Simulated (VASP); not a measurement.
These are PBE GGA, VASP's PBE PAW potentials (set 64) (plane waves; VASP 6.6.1) values and carry that method's errors.

The input files of a VASP run:

**POSCAR**
```
CsBr
1
    4.2549219845     0.0000000000     0.0000000000
    0.0000000000     4.2549219845     0.0000000000
    0.0000000000     0.0000000000     4.2549219845
Cs Br
1 1
Direct
  0.0000000000   0.0000000000   0.0000000000
  0.5000000000   0.5000000000   0.5000000000
```

**INCAR**
```
ALGO  =  Normal
SIGMA  =  0.05
ENCUT  =  520
PREC  =  Accurate
GGA  =  PE
LCHARG  =  F
LREAL  =  F   ! projection in real space or not
EDIFF  =  1E-6   ! SCF stop (eV)
SYSTEM  =  CsBr
ISMEAR  =  0   ! Gaussian
LWAVE  =  T
LMAXMIX  =  4
LASPH  =  T
NELM  =  100   ! most electronic steps
```

KPOINTS:
```
Automatic mesh
0
Gamma
4 4 4
0 0 0
```

POTCAR, in this order: Cs_sv Br (PBE.64 set). Program: vasp_std.

What will the output report for the number of irreducible k-points (NKPTS), largest plane-wave count, number of space-group operations, FFT grid (NGX, NGY, NGZ)?

```yaml
number of irreducible k-points (NKPTS): 10
largest_plane_wave_count: 2103
number_of_space_group_operations: 48
FFT grid (NGX, NGY, NGZ): 32 × 32 × 32
```

The compound is CsBr in the CsCl type structure. The cell is not at this level's equilibrium volume: a pressure of about 1.5 GPa is left.
